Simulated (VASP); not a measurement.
Calculation: PBE GGA, VASP's PBE PAW potentials (set 64) (plane waves; VASP).

VASP ran on this input.

INCAR:
```
SYSTEM = TiSe2
PREC = Accurate
ENCUT = 520
EDIFF = 1E-6
NELM = 100
ALGO = Normal
LREAL = .FALSE.
LASPH = .TRUE.
ISMEAR = 1
SIGMA = 0.1
GGA = PE
LMAXMIX = 4
LWAVE = .FALSE.
LCHARG = .FALSE.
IBRION = 2
ISIF = 3
NSW = 60
EDIFFG = -0.02
```

### KPOINTS
```
Automatic mesh
0
Gamma
9 9 4
0 0 0
```

**POSCAR**
```
TiSe2
1
    1.7726395365    -3.0703018116    -0.0000000000
    1.7726395365     3.0703018116    -0.0000000000
    0.0000000000     0.0000000000     6.6731033694
Ti Se
1 2
Direct
  0.0000000000   0.0000000000   0.0000000000
  0.3333330000   0.6666670000   0.2315680901
  0.6666670000   0.3333330000   0.7684319099
```

POTCAR, in this order: Ti_sv Se (PBE.64 set). Program: vasp_std.

The resulting files:

File OSZICAR:
```
       N       E                     dE             d eps       ncg     rms          rms(c)
DAV:   1     0.199290277222E+03    0.19929E+03   -0.11514E+04  1376   0.144E+03
DAV:   2    -0.134133631164E+01   -0.20063E+03   -0.19826E+03  1552   0.360E+02
DAV:   3    -0.208241260446E+02   -0.19483E+02   -0.19063E+02  2208   0.104E+02
DAV:   4    -0.213736305834E+02   -0.54950E+00   -0.54930E+00  1760   0.175E+01
DAV:   5    -0.213980421440E+02   -0.24412E-01   -0.24410E-01  2240   0.303E+00    0.124E+01
DAV:   6    -0.199241329224E+02    0.14739E+01   -0.47946E+01  1888   0.493E+01    0.120E+01
DAV:   7    -0.185621362858E+02    0.13620E+01   -0.31739E+01  1920   0.368E+01    0.508E+00
DAV:   8    -0.182641326814E+02    0.29800E+00   -0.47636E+00  1720   0.159E+01    0.218E+00
DAV:   9    -0.182106159304E+02    0.53517E-01   -0.38590E-01  1704   0.468E+00    0.641E-01
DAV:  10    -0.182098483174E+02    0.76761E-03   -0.53977E-02  1864   0.167E+00    0.230E-01
DAV:  11    -0.182104586292E+02   -0.61031E-03   -0.19948E-02  1864   0.943E-01    0.203E-01
DAV:  12    -0.182097360437E+02    0.72259E-03   -0.37325E-03  1832   0.418E-01    0.534E-02
DAV:  13    -0.182097226360E+02    0.13408E-04   -0.16382E-04  1928   0.767E-02    0.232E-02
DAV:  14    -0.182097177265E+02    0.49095E-05   -0.79977E-05  1984   0.497E-02    0.494E-03
DAV:  15    -0.182097198004E+02   -0.20739E-05   -0.38590E-06  1432   0.137E-02    0.299E-03
DAV:  16    -0.182097198250E+02   -0.24582E-07   -0.93886E-08   752   0.223E-03
   1 F= -.18209720E+02 E0= -.18209706E+02  d E =-.182097E+02
```

OUTCAR:
```
------------------------ aborting loop because EDIFF is reached ----------------------------------------
  FORCE on cell =-STRESS in cart. coord.  units (eV):
  Direction    XX          YY          ZZ          XY          YZ          ZX
  --------------------------------------------------------------------------------------
  Total       -0.0073270     -0.0073270      0.0531851      0.0000000      0.0000000      0.0000000
  in kB       -0.1616139     -0.1616139      1.1731157      0.0000000      0.0000000      0.0000000
  external PRESSURE =       0.2832960 kB  Pullay stress =       0.0000000 kB
  volume of cell :       72.64
      direct lattice vectors                 reciprocal lattice vectors
     1.772639537 -3.070301812  0.000000000     0.282065242 -0.162850440  0.000000000
     1.772639537  3.070301812  0.000000000     0.282065242  0.162850440  0.000000000
     0.000000000  0.000000000  6.673103369     0.000000000  0.000000000  0.149855314
  FREE ENERGIE OF THE ION-ELECTRON SYSTEM (eV)
  ---------------------------------------------------
  free  energy   TOTEN  =       -18.2097198250 eV

  energy  without entropy=      -18.2096776860  energy(sigma->0) =      -18.20970578

 reached required accuracy - stopping structural energy minimisation
```
(Selected blocks of OUTCAR.)

**OUTCAR**
```
 val. band max:        3.6171362382   @ k =   0.4444  -0.0000   0.5000

 cond. band min:       3.6645207966   @ k =  -0.0000   0.4444   0.2500


 Fermi energy:         3.6623404371

 k-point     1 :       0.0000    0.0000    0.0000
  band No.  band energies     occupation
      1     -53.9800      2.00000
      2     -30.2009      2.00000
      3     -30.1859      2.00000
      4     -30.1859      2.00000
      5      -9.9774      2.00000
      6      -8.9171      2.00000
      7      -1.1464      2.00000
      8       1.4873      2.00000
      9       1.4873      2.00000
     10       3.1534      2.00000
     11       4.1371     -0.00000
     12       4.1371     -0.00000
     13       4.1647     -0.00000
     14       4.1647     -0.00000
     15       4.3359     -0.00000
     16       7.1008      0.00000

 k-point     2 :       0.1111   -0.0000    0.0000
  band No.  band energies     occupation
      1     -53.9791      2.00000
      2     -30.1989      2.00000
      3     -30.1957      2.00000
      4     -30.1881      2.00000
      5      -9.8501      2.00000
      6      -8.8635      2.00000
      7      -0.9794      2.00000
      8       1.1155      2.00000
      9       1.5212      2.00000
     10       2.9203      2.00000
     11       3.3017      2.00000
     12       3.4557      2.01284
     13       4.2023     -0.00000
     14       4.7256     -0.00000
     15       4.7633     -0.00000
     16       6.6308      0.00000

 k-point     3 :       0.2222   -0.0000    0.0000
  band No.  band energies     occupation
      1     -53.9770      2.00000
      2     -30.2206      2.00000
      3     -30.1938      2.00000
      4     -30.1934      2.00000
      5      -9.4998      2.00000
      6      -8.7235      2.00000
      7      -0.5163      2.00000
      8       0.4592      2.00000
      9       1.3148      2.00000
     10       1.5702      2.00000
     11       2.8950      2.00000
     12       3.0605      2.00000
     13       4.0266     -0.00000
...
```

Without a dispersion term in the relaxation, distances and binding between the weakly bound layers, chains or molecules are unreliable, and so is what depends on them.

The compound is TiSe2 in the 1T layered structure. It was relaxed first, which changed the volume by +11 %. The start is the result of an earlier pass.
